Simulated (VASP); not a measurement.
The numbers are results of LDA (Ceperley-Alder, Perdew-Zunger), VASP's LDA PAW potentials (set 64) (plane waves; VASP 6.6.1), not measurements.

A VASP calculation is set up with these files.

POSCAR:
```
LiH
1
    0.0000000000     1.9509900194     1.9509900194
    1.9509900194     0.0000000000     1.9509900194
    1.9509900194     1.9509900194     0.0000000000
Li H
1 1
Direct
  0.0000000000   0.0000000000   0.0000000000
  0.5000000000   0.5000000000   0.5000000000
```

INCAR:
```
ALGO  =  Normal
CSHIFT  =  0.1
EDIFF  =  1E-7
ENCUT  =  520
ISMEAR  =  0
LASPH  =  T
LCHARG  =  F
LOPTICS  =  T
LREAL  =  F
LWAVE  =  F
NBANDS  =  18
NEDOS  =  1001
NELM  =  100
PREC  =  Accurate
SIGMA  =  0.01
SYSTEM  =  LiH
```

### KPOINTS
```
Automatic mesh
0
Gamma
15 15 15
0 0 0
```

POTCAR, in this order: Li_sv H (LDA.64 set). Program: vasp_std.

What VASP printed:

**OSZICAR**
```
       N       E                     dE             d eps       ncg     rms          rms(c)
DAV:   1     0.306553675404E+01    0.30655E+01   -0.13111E+03  4368   0.204E+02
DAV:   2    -0.660271429325E+01   -0.96683E+01   -0.95156E+01  6056   0.518E+01
DAV:   3    -0.675578190245E+01   -0.15307E+00   -0.15286E+00  5080   0.541E+00
DAV:   4    -0.675595381963E+01   -0.17192E-03   -0.17191E-03  5430   0.190E-01
DAV:   5    -0.675595404138E+01   -0.22175E-06   -0.22175E-06  5092   0.651E-03    0.285E+00
DAV:   6    -0.656205949339E+01    0.19389E+00   -0.14868E-01  5628   0.601E-01    0.141E+00
DAV:   7    -0.649573597843E+01    0.66324E-01   -0.17273E-01  5858   0.686E-01    0.206E-01
DAV:   8    -0.649634412242E+01   -0.60814E-03   -0.20335E-03  5592   0.167E-01    0.385E-02
DAV:   9    -0.649630031087E+01    0.43812E-04   -0.12761E-04  5870   0.245E-02    0.284E-03
DAV:  10    -0.649630049165E+01   -0.18078E-06   -0.19625E-06  5352   0.606E-03    0.174E-03
DAV:  11    -0.649630056429E+01   -0.72635E-07   -0.29953E-08  5126   0.659E-04
   1 F= -.64963006E+01 E0= -.64963006E+01  d E =-.181841E-99
 imaginary and real dielectric function
```

**OUTCAR**
```
------------------------ aborting loop because EDIFF is reached ----------------------------------------
  FORCE on cell =-STRESS in cart. coord.  units (eV):
  Direction    XX          YY          ZZ          XY          YZ          ZX
  --------------------------------------------------------------------------------------
  Total       -0.0014474     -0.0014474     -0.0014474     -0.0000000     -0.0000000      0.0000000
  in kB       -0.1561310     -0.1561310     -0.1561310     -0.0000000     -0.0000000      0.0000000
  external PRESSURE =      -0.1561310 kB  Pullay stress =       0.0000000 kB
  volume of cell :       14.85
      direct lattice vectors                 reciprocal lattice vectors
     0.000000000  1.950990019  1.950990019    -0.256280142  0.256280142  0.256280142
     1.950990019  0.000000000  1.950990019     0.256280142 -0.256280142  0.256280142
     1.950990019  1.950990019  0.000000000     0.256280142  0.256280142 -0.256280142
  FREE ENERGIE OF THE ION-ELECTRON SYSTEM (eV)
  ---------------------------------------------------
  free  energy   TOTEN  =        -6.4963005643 eV

  energy  without entropy=       -6.4963005643  energy(sigma->0) =       -6.49630056

 plasma frequency squared (from intraband transitions) (eV^2)
  --------------------------------------------------------------------------------------
       0.000       0.000      -0.000
       0.000       0.000       0.000
      -0.000       0.000       0.000

 plasma frequency squared (from interband transitions, int dw w eps(2)(w)) (eV^2)
  --------------------------------------------------------------------------------------
     294.265       0.000       0.000       0.000       0.000       0.000
       0.000      -0.000     294.265       0.000      -0.000       0.000
       0.000      -0.000      -0.000      -0.000     294.265       0.000
```
(Selected blocks of OUTCAR.)

File OUTCAR:
```
 val. band max:        0.5853692323   @ k =  -0.4667   0.4667   0.0000

 cond. band min:       3.2266543945   @ k =  -0.4667   0.4667   0.0000


 Fermi energy:         0.7333029225

 k-point     1 :       0.0000    0.0000    0.0000
  band No.  band energies     occupation
      1     -42.8060      2.00000
      2      -5.2504      2.00000
      3      17.8125      0.00000
      4      18.8366      0.00000
      5      18.8366      0.00000
      6      18.8366      0.00000
      7      23.8328      0.00000
      8      23.8328      0.00000
      9      23.8328      0.00000
     10      25.5096      0.00000
     11      30.4566      0.00000
     12      30.4566      0.00000
     13      30.4566      0.00000
     14      32.5892      0.00000
     15      32.5892      0.00000
     16      46.9335      0.00000
     17      66.3510      0.00000
     18      66.3510      0.00000

 k-point     2 :       0.0667    0.0000    0.0000
  band No.  band energies     occupation
      1     -42.8029      2.00000
      2      -5.1710      2.00000
      3      16.8654      0.00000
      4      18.5031      0.00000
      5      18.6334      0.00000
      6      18.6334      0.00000
      7      23.2857      0.00000
      8      24.2555      0.00000
      9      24.2555      0.00000
     10      27.4771      0.00000
     11      28.9091      0.00000
     12      28.9091      0.00000
     13      30.9757      0.00000
     14      34.4354      0.00000
     15      34.4354      0.00000
     16      46.7760      0.00000
     17      64.1543      0.00000
     18      64.7615      0.00000

 k-point     3 :       0.1333    0.0000    0.0000
  band No.  band energies     occupation
      1     -42.7941      2.00000
      2      -4.9344      2.00000
      3      14.6891      0.00000
      4      17.7801      0.00000
      5      18.1949      0.00000
      6      18.1949      0.00000
      7      23.4461      0.00000
      8      25.1680      0.00000
      9      25.1680      0.00000
...
```

The dielectric response may not be converged in the k-mesh. The mesh also misses the X point, where LiH has its band edges, so the printed band edges are those of the nearest mesh point and their gap is somewhat too wide.

The compound is LiH in the rock salt structure. It was relaxed first, which changed the volume by -13 %.
